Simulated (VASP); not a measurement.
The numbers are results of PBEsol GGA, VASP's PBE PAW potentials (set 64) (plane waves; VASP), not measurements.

VASP ran on this input.

### INCAR
```
SYSTEM = CdGeAs2
PREC = Accurate
ENCUT = 400
EDIFF = 1E-6
NELM = 100
ALGO = Normal
LREAL = .FALSE.
LASPH = .TRUE.
ISMEAR = 0
SIGMA = 0.05
GGA = PS
LMAXMIX = 4
LWAVE = .FALSE.
LCHARG = .FALSE.
IBRION = 2
ISIF = 3
NSW = 60
EDIFFG = -0.02
```

File POSCAR:
```
CdGeAs2
1
   -2.9788113211     2.9788113211     5.6327413856
    2.9788113211    -2.9788113211     5.6327413856
    2.9788113211     2.9788113211    -5.6327413856
Cd Ge As
2 2 4
Direct
  0.0000000000   0.0000000000   0.0000000000
  0.7500000000   0.2500000000   0.5000000000
  0.5000000000   0.5000000000   0.0000000000
  0.2500000000   0.7500000000   0.5000000000
  0.8750000000   0.8485261771   0.4735261771
  0.1514738229   0.6250000000   0.0264738229
  0.3750000000   0.4014738229   0.5264738229
  0.5985261771   0.1250000000   0.9735261771
```

KPOINTS:
```
K-points
0
Gamma
  5 5 5
0 0 0
```

POTCAR, in this order: Cd Ge_d As (PBE.64 set). Program: vasp_std.

The resulting files:

**OSZICAR**
```
       N       E                     dE             d eps       ncg     rms          rms(c)
DAV:   1     0.631426707896E+03    0.63143E+03   -0.29431E+04  1971   0.237E+03
DAV:   2     0.659373470401E+02   -0.56549E+03   -0.55050E+03  1564   0.734E+02
DAV:   3    -0.286380045032E+02   -0.94575E+02   -0.92908E+02  1785   0.171E+02
DAV:   4    -0.340157111028E+02   -0.53777E+01   -0.53597E+01  1821   0.480E+01
DAV:   5    -0.341290222150E+02   -0.11331E+00   -0.11320E+00  1818   0.708E+00    0.905E+00
DAV:   6    -0.332341021024E+02    0.89492E+00   -0.20723E+00  1785   0.122E+01    0.691E+00
DAV:   7    -0.331329078288E+02    0.10119E+00   -0.83234E-01  1850   0.385E+00    0.285E+00
DAV:   8    -0.331236356432E+02    0.92722E-02   -0.11342E-01  1748   0.281E+00    0.573E-01
DAV:   9    -0.331224082028E+02    0.12274E-02   -0.17543E-02  1861   0.133E+00    0.128E-01
DAV:  10    -0.331221812336E+02    0.22697E-03   -0.19563E-03  1764   0.368E-01    0.466E-02
DAV:  11    -0.331222771019E+02   -0.95868E-04   -0.70786E-04  1799   0.147E-01    0.383E-02
DAV:  12    -0.331222527078E+02    0.24394E-04   -0.16428E-04  1510   0.971E-02    0.144E-02
DAV:  13    -0.331222562139E+02   -0.35061E-05   -0.10523E-05  1645   0.193E-02    0.693E-03
DAV:  14    -0.331222554465E+02    0.76734E-06   -0.38778E-06  1534   0.153E-02
   1 F= -.33122255E+02 E0= -.33122254E+02  d E =-.331223E+02
       N       E                     dE             d eps       ncg     rms          rms(c)
DAV:   1    -0.331253719136E+02   -0.31157E-02   -0.67706E-02  1827   0.235E+00    0.340E-01
DAV:   2    -0.331233413822E+02    0.20305E-02   -0.63736E-03  1820   0.870E-01    0.157E-01
DAV:   3    -0.331229211892E+02    0.42019E-03   -0.78565E-04  1885   0.240E-01    0.104E-01
DAV:   4    -0.331228252213E+02    0.95968E-04   -0.15746E-04  2069   0.961E-02    0.187E-02
DAV:   5    -0.331228215412E+02    0.36802E-05   -0.39763E-05  1756   0.591E-02    0.102E-02
DAV:   6    -0.331228221073E+02   -0.56613E-06   -0.58427E-06  1537   0.170E-02
   2 F= -.33122822E+02 E0= -.33122820E+02  d E =-.566661E-03
       N       E                     dE             d eps       ncg     rms          rms(c)
DAV:   1    -0.331237680865E+02   -0.94655E-03   -0.22442E-02  1824   0.136E+00    0.195E-01
DAV:   2    -0.331230992266E+02    0.66886E-03   -0.20973E-03  1828   0.500E-01    0.905E-02
DAV:   3    -0.331229611880E+02    0.13804E-03   -0.25899E-04  1890   0.139E-01    0.601E-02
DAV:   4    -0.331229312790E+02    0.29909E-04   -0.52098E-05  2045   0.551E-02    0.107E-02
DAV:   5    -0.331229301406E+02    0.11383E-05   -0.13279E-05  1714   0.343E-02    0.587E-03
DAV:   6    -0.331229304613E+02   -0.32067E-06   -0.18170E-06  1022   0.987E-03
   3 F= -.33122930E+02 E0= -.33122929E+02  d E =-.675015E-03
       N       E                     dE             d eps       ncg     rms          rms(c)
DAV:   1    -0.331252003828E+02   -0.22702E-02   -0.62890E-02  1862   0.211E+00    0.326E-01
DAV:   2    -0.331236926499E+02    0.15077E-02   -0.55439E-03  1820   0.789E-01    0.139E-01
DAV:   3    -0.331233231991E+02    0.36945E-03   -0.62284E-04  1890   0.199E-01    0.831E-02
DAV:   4    -0.331232280926E+02    0.95107E-04   -0.15382E-04  2123   0.100E-01    0.189E-02
DAV:   5    -0.331232254042E+02    0.26884E-05   -0.31900E-05  1733   0.514E-02    0.857E-03
DAV:   6    -0.331232250114E+02    0.39277E-06   -0.44334E-06  1390   0.127E-02
   4 F= -.33123225E+02 E0= -.33123223E+02  d E =-.294550E-03
```

### OUTCAR
```
------------------------ aborting loop because EDIFF is reached ----------------------------------------
  FORCE on cell =-STRESS in cart. coord.  units (eV):
  Direction    XX          YY          ZZ          XY          YZ          ZX
  --------------------------------------------------------------------------------------
  Total       -0.0317508     -0.0317508      0.0548017      0.0000000     -0.0000000      0.0000000
  in kB       -0.2548100     -0.2548100      0.4397998      0.0000000     -0.0000000      0.0000000
  external PRESSURE =      -0.0232734 kB  Pullay stress =       0.0000000 kB
  volume of cell :      199.64
      direct lattice vectors                 reciprocal lattice vectors
    -2.973939831  2.973939831  5.643195669     0.000000000  0.168127141  0.088602280
     2.973939831 -2.973939831  5.643195669     0.168127141  0.000000000  0.088602280
     2.973939831  2.973939831 -5.643195669     0.168127141  0.168127141  0.000000000
 POSITION                                       TOTAL-FORCE (eV/Angst)
 -----------------------------------------------------------------------------------
      0.00000      0.00000      0.00000        -0.000000      0.000000     -0.000000
      0.00000      2.97394      2.82160        -0.000000      0.000000     -0.000000
      0.00000      0.00000      5.64320         0.000000      0.000000      0.000000
      2.97394      0.00000      2.82160        -0.000000      0.000000     -0.000000
      1.33561      1.48697      7.05399        -0.003676      0.000000      0.000000
      1.48697     -1.33561      4.23240         0.000000      0.003676     -0.000000
      1.63833      1.48697      1.41080         0.003676      0.000000     -0.000000
      1.48697      4.30955     -1.41080        -0.000000     -0.003676      0.000000
 -----------------------------------------------------------------------------------
    total drift:                                0.000006      0.000006      0.000000
  FREE ENERGIE OF THE ION-ELECTRON SYSTEM (eV)
  ---------------------------------------------------
  free  energy   TOTEN  =       -33.1232250114 eV

  energy  without entropy=      -33.1232205797  energy(sigma->0) =      -33.12322280

 reached required accuracy - stopping structural energy minimisation
```
(Selected blocks of OUTCAR.)

CONTCAR:
```
CdGeAs2
   1.00000000000000
    -2.9739398313887220    2.9739398313887220    5.6431956693335081
     2.9739398313887220   -2.9739398313887220    5.6431956693335081
     2.9739398313887220    2.9739398313887220   -5.6431956693335081
  Cd              Ge              As
     2     2     4
Direct
     0.0000000000000000    0.0000000000000000    0.0000000000000000
     0.7500000000000000    0.2500000000000000    0.5000000000000000
     0.5000000000000000    0.5000000000000000    0.0000000000000000
     0.2500000000000000    0.7500000000000000    0.5000000000000000
     0.8750000000000000    0.8495517721772535    0.4745517721772535
     0.1504482278227465    0.6250000000000000    0.0254482278227465
     0.3750000000000000    0.4004482278227465    0.5254482278227465
     0.5995517721772535    0.1250000000000000    0.9745517721772535
```

OUTCAR:
```
 val. band max:        2.8213309028   @ k =   0.0000   0.0000   0.0000

 cond. band min:       3.0445644504   @ k =   0.0000   0.0000   0.0000


 Fermi energy:         2.9366632783

 k-point     1 :       0.0000    0.0000    0.0000
  band No.  band energies     occupation
      1     -21.8760      2.00000
      2     -21.8760      2.00000
      3     -21.8757      2.00000
      4     -21.8716      2.00000
      5     -21.8688      2.00000
      6     -21.8688      2.00000
      7     -21.8507      2.00000
      8     -21.8489      2.00000
      9     -21.8480      2.00000
     10     -21.8465      2.00000
     11      -9.9775      2.00000
     12      -7.8460      2.00000
     13      -7.8460      2.00000
     14      -7.8299      2.00000
     15      -6.3138      2.00000
     16      -5.4973      2.00000
     17      -5.4562      2.00000
     18      -5.4562      2.00000
     19      -5.3572      2.00000
     20      -5.2927      2.00000
     21      -5.2852      2.00000
     22      -5.2613      2.00000
     23      -5.0222      2.00000
     24      -5.0222      2.00000
     25      -5.0138      2.00000
     26      -3.7417      2.00000
     27      -1.2455      2.00000
     28      -1.0741      2.00000
     29      -1.0741      2.00000
     30      -0.7148      2.00000
     31      -0.2417      2.00000
     32       0.7319      2.00000
     33       0.7319      2.00000
     34       2.7345      2.00000
     35       2.8213      1.99889
     36       2.8213      1.99889
     37       3.0446      0.00227
     38       4.1657      0.00000
     39       4.5936      0.00000
     40       5.8146      0.00000
     41       5.8146      0.00000
     42       6.1919      0.00000
     43       6.8756      0.00000

 k-point     2 :       0.2000    0.0000    0.0000
  band No.  band energies     occupation
      1     -21.8762      2.00000
      2     -21.8757      2.00000
      3     -21.8754      2.00000
      4     -21.8717      2.00000
      5     -21.8694      2.00000
...
```

The compound is CdGeAs2 in the chalcopyrite structure. This run relaxes it. Symmetry was kept, so distortions that lower it aren't found. The start is the result of an earlier pass. The band edges printed are only those on the 5×5×5 mesh, which is too coarse near Γ: the 0.22 eV between them is wider than this level's true gap and shouldn't be read as the band gap.
